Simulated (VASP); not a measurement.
Given:

```
ZnS
1.0
    1.91940    -3.32450     0.00000
    1.91940     3.32450     0.00000
    0.00000     0.00000     6.29547
Zn S
2 2
Cartesian
  1.91940  -1.10817   3.14925
  1.91940   1.10817   0.00151
  1.91940  -1.10817   5.50703
  1.91940   1.10817   2.35929
```

The numbers are results of optB88-vdW, VASP's PBE PAW potentials (set 64) (plane waves; VASP 6.6.1), not measurements. Settings: 520 eV cut-off, 8×8×4 Γ-centred mesh, tetrahedra with Blöchl corrections, potentials Zn S.

The cores are frozen, which limits the accuracy of field gradients.

Give the principal components of the electric field gradient (V/Å²) and the asymmetry η at each nucleus.

```tsv
atom	Vxx	Vyy	Vzz	η
Zn1	-0.3	-0.3	0.6	0.01
Zn2	-0.3	-0.3	0.6	0.01
S3	-1.2	-1.2	2.4	0.00
S4	-1.2	-1.2	2.4	0.00
```

The compound is ZnS in the wurtzite structure, the high-temperature form. It was relaxed first. Each atom sits on a threefold axis, so η is zero by symmetry; the 0.01 at Zn is numerical noise.
